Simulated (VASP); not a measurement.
These are PBE GGA, VASP's PBE PAW potentials (set 64) (plane waves; VASP) values and carry that method's errors.

VASP input:

### INCAR
```
GGA  =  PE   # PBE
LASPH  =  .TRUE.
LCHARG  =  .FALSE.
LWAVE  =  .FALSE.
LORBIT  =  11
ENCUT  =  450
EDIFF  =  1E-6
LMAXMIX  =  4   # l cut-off of mixed one-centre charges
SYSTEM  =  Ge(100) with 1 NH2 and H
SYMPREC  =  1E-4
PREC  =  Normal
LVHAR  =  .TRUE.
LDIPOL  =  .TRUE.
LREAL  =  Auto   # projection in real space or not
SIGMA  =  0.05
NELMIN  =  4
IDIPOL  =  3
ISMEAR  =  0   # Gaussian
DIPOL  =  0.5 0.5 0.5
NELM  =  100
ALGO  =  Normal   # blocked Davidson
```

File KPOINTS:
```
Regular mesh
0
G
4 4 1
```

**POSCAR**
```
Ge(100) with 1 NH2 and H
1
    8.1458700000     0.0000000000     0.0000000000
    0.0000000000     8.1458700000     0.0000000000
    0.0000000000     0.0000000000    28.2496000000
Ge H N
32 13 1
Direct
  0.9984918632   0.9991672927   0.2998840181
  0.2486200017   0.9996529990   0.3496376866
  0.2495835585   0.2451133659   0.4021112070
  0.9997417315   0.2440967611   0.4533272945
  0.9998006298   0.9998863809   0.5080840296
  0.2498450089   0.9975943483   0.5608043862
  0.2482364652   0.2616938247   0.6076915156
  0.9986333779   0.3429414697   0.6533564197
  0.9998473265   0.4999522148   0.3022458671
  0.2494848120   0.4997912702   0.3523614208
  0.2481685243   0.7543497419   0.4021707841
  0.9986448924   0.7555796707   0.4534683675
  0.9997922686   0.4998036812   0.5012088306
  0.2493891763   0.4972135137   0.5509670259
  0.2491041967   0.7322722643   0.6074277273
  0.9975880871   0.6549660854   0.6523103412
  0.4988850950   0.9990372423   0.2999641169
  0.7487742597   0.9982233158   0.3497527785
  0.7495358004   0.2445183450   0.4020938582
  0.4996416656   0.2439528960   0.4533237434
  0.4997455419   0.9998514285   0.5080239774
  0.7487712468   0.9988439046   0.5606865549
  0.7478623210   0.2631067047   0.6072184462
  0.4987049972   0.3413948841   0.6525801163
  0.4998262383   0.4998581615   0.3023939474
  0.7498760310   0.4995178133   0.3524306019
  0.7483011691   0.7533991039   0.4025316391
  0.4976948193   0.7553870661   0.4534989961
  0.4995316214   0.4994939868   0.5011090312
  0.7494289395   0.4983107936   0.5507021658
  0.7474761192   0.7335649063   0.6070948734
  0.4989879829   0.6519413988   0.6527354104
  0.9973180425   0.1505217060   0.2664952360
  0.9995390005   0.8494417078   0.2658931382
  0.9997998839   0.6510064538   0.2688050788
  0.9994816500   0.3493720506   0.2686064220
  0.5002789979   0.1503922509   0.2665962628
  0.4985681848   0.8493629055   0.2659586672
  0.5000876744   0.6507763733   0.2688996836
  0.4998897161   0.3494504879   0.2687308007
  0.9191574560   0.3196576109   0.7370259950
  0.0120520317   0.1496804850   0.7203301064
  0.9976525811   0.7220831695   0.7043900130
  0.5014595017   0.2753353510   0.7046217775
  0.4999465662   0.7187913658   0.7047486861
  0.0148159440   0.2748192459   0.7174189533
```

POTCAR, in this order: Ge H N (PBE.64 set). Program: vasp_std. Read from the step before: WAVECAR.

The resulting files:

OSZICAR:
```
       N       E                     dE             d eps       ncg     rms          rms(c)
DAV:   1    -0.192658531367E+03   -0.19266E+03   -0.85012E-06  2118   0.753E-03    0.448E-03
DAV:   2    -0.192658530643E+03    0.72391E-06   -0.26484E-06  1984   0.606E-03    0.142E-03
DAV:   3    -0.192658530780E+03   -0.13691E-06   -0.19001E-06  1792   0.319E-03    0.129E-03
DAV:   4    -0.192658530745E+03    0.35166E-07   -0.17903E-07  1207   0.163E-03
   1 F= -.19265853E+03 E0= -.19265853E+03  d E =-.811003E-14
```

### OUTCAR
```
------------------------ aborting loop because EDIFF is reached ----------------------------------------
  FORCE on cell =-STRESS in cart. coord.  units (eV):
  Direction    XX          YY          ZZ          XY          YZ          ZX
  --------------------------------------------------------------------------------------
  Total        1.4890634      5.2346643     -1.5850109     -0.0722510      0.4067880      0.3916872
  in kB        1.2727307      4.4741667     -1.3547389     -0.0617543      0.3476894      0.3347824
  external PRESSURE =       1.4640529 kB  Pullay stress =       0.0000000 kB
  volume of cell :     1874.51
      direct lattice vectors                 reciprocal lattice vectors
     8.145870000  0.000000000  0.000000000     0.122761596  0.000000000  0.000000000
     0.000000000  8.145870000  0.000000000     0.000000000  0.122761596  0.000000000
     0.000000000  0.000000000 28.249600000     0.000000000  0.000000000  0.035398731
 POSITION                                       TOTAL-FORCE (eV/Angst)
 -----------------------------------------------------------------------------------
      8.13358      8.13909      8.47160         0.004284      0.001390     -0.001658
      2.02523      8.14304      9.87712        -0.007604     -0.008278     -0.007275
      2.03308      1.99666     11.35948        -0.003752      0.004207      0.000860
      8.14377      1.98838     12.80631         0.000162     -0.004377      0.004460
      8.14425      8.14494     14.35317         0.000403      0.007618     -0.006036
      2.03520      8.12627     15.84250         0.004582     -0.009620      0.003502
      2.02210      2.13172     17.16704        -0.000126      0.019321      0.013156
      8.13474      2.79356     18.45706         0.003044      0.005911     -0.008453
      8.14463      4.07255      8.53832         0.000101     -0.006958     -0.001715
      2.03227      4.07123      9.95407        -0.003609     -0.003856      0.007607
      2.02155      6.14483     11.36116         0.009405      0.006246      0.005712
      8.13483      6.15485     12.81030         0.007261      0.001451      0.001810
      8.14418      4.07134     14.15895        -0.000604     -0.014105      0.010958
      2.03149      4.05024     15.56460        -0.006850     -0.002345     -0.005306
      2.02917      5.96499     17.15959        -0.001924      0.003893     -0.006761
      8.12622      5.33527     18.42751         0.007557      0.004453      0.002185
      4.06385      8.13803      8.47387        -0.003043      0.000639      0.002709
      6.09942      8.13140      9.88038        -0.001990     -0.005476     -0.002137
      6.10562      1.99181     11.35899         0.002376     -0.001795      0.005988
      4.07002      1.98721     12.80621        -0.008337      0.001800      0.000443
      4.07086      8.14466     14.35147         0.006238      0.004378      0.001293
      6.09939      8.13645     15.83917        -0.003772     -0.003388      0.001118
      6.09199      2.14323     17.15368        -0.005587     -0.006708     -0.006141
      4.06239      2.78096     18.43513        -0.005511      0.002317     -0.006684
      4.07152      4.07178      8.54251        -0.005380     -0.000680      0.000886
      6.10839      4.06901      9.95602        -0.005861     -0.008222      0.010322
      6.09556      6.13709     11.37136        -0.003268     -0.006545     -0.012676
      4.05416      6.15328     12.81117         0.000827      0.002386     -0.012183
      4.06912      4.06881     14.15613        -0.013707      0.002950      0.002947
      6.10475      4.05917     15.55712         0.003526      0.000674     -0.001593
      6.08884      5.97552     17.15019         0.003115     -0.003459     -0.008215
      4.06469      5.31063     18.43951        -0.006701     -0.011356     -0.011877
      8.12402      1.22613      7.52838         0.001836     -0.000809      0.000332
      8.14211      6.91944      7.51137        -0.000808      0.006921     -0.000795
      8.14424      5.30301      7.59364         0.000733     -0.002763      0.008053
      8.14165      2.84594      7.58802         0.001574      0.002855      0.009876
      4.07521      1.22508      7.53124        -0.003537      0.001932     -0.002440
      4.06127      6.91880      7.51323         0.000298      0.006215     -0.000916
      4.07365      5.30114      7.59631         0.001184     -0.001755      0.008526
      4.07204      2.84658      7.59154        -0.000891     -0.007670      0.005344
      7.48734      2.60389     20.82069         0.018765     -0.003282     -0.004221
      0.09817      1.21928     20.34904         0.013352     -0.006661     -0.002210
      8.12675      5.88200     19.89874         0.001838      0.004561      0.000857
      4.08482      2.24285     19.90528        -0.002219     -0.000390     -0.001768
      4.07250      5.85518     19.90887         0.001198      0.005488     -0.001723
      0.12069      2.23864     20.26680         0.001422      0.022890      0.003837
 -----------------------------------------------------------------------------------
    total drift:                               -0.082510     -0.062535      0.076181
  FREE ENERGIE OF THE ION-ELECTRON SYSTEM (eV)
  ---------------------------------------------------
  free  energy   TOTEN  =      -192.6585307449 eV

  energy  without entropy=     -192.6585307449  energy(sigma->0) =     -192.65853074

 total charge

# of ion       s       p       d       tot
------------------------------------------
    1        1.103   1.363   0.081   2.547
    2        1.122   1.240   0.054   2.415
    3        1.130   1.208   0.054   2.392
    4        1.133   1.203   0.054   2.390
    5        1.136   1.177   0.051   2.364
    6        1.137   1.160   0.051   2.349
    7        1.131   1.211   0.052   2.393
    8        1.106   1.203   0.104   2.414
    9        1.103   1.365   0.080   2.548
   10        1.123   1.227   0.052   2.402
   11        1.130   1.209   0.054   2.393
   12        1.132   1.206   0.054   2.392
   13        1.129   1.230   0.057   2.417
   14        1.130   1.232   0.056   2.418
   15        1.128   1.209   0.053   2.391
   16        1.110   1.269   0.064   2.443
   17        1.103   1.364   0.081   2.548
   18        1.122   1.239   0.054   2.414
   19        1.130   1.207   0.054   2.391
   20        1.133   1.205   0.054   2.391
   21        1.136   1.180   0.051   2.368
   22        1.137   1.163   0.052   2.352
   23        1.135   1.212   0.052   2.399
   24        1.107   1.271   0.065   2.443
   25        1.103   1.365   0.080   2.548
   26        1.123   1.226   0.052   2.401
   27        1.129   1.208   0.054   2.392
   28        1.133   1.205   0.054   2.392
   29        1.130   1.229   0.057   2.417
   30        1.130   1.234   0.057   2.421
   31        1.127   1.212   0.053   2.393
   32        1.108   1.267   0.065   2.440
   33        0.537   0.014   0.000   0.551
   34        0.537   0.014   0.000   0.551
   35        0.537   0.014   0.000   0.551
   36        0.537   0.014   0.000   0.550
   37        0.538   0.014   0.000   0.551
   38        0.537   0.014   0.000   0.551
...
```
(Selected blocks of OUTCAR.)

At this cut-off the stress carries a Pulay error, which pulls relaxed volumes low.

The cell is a thin slab with vacuum, built from Ge (diamond).
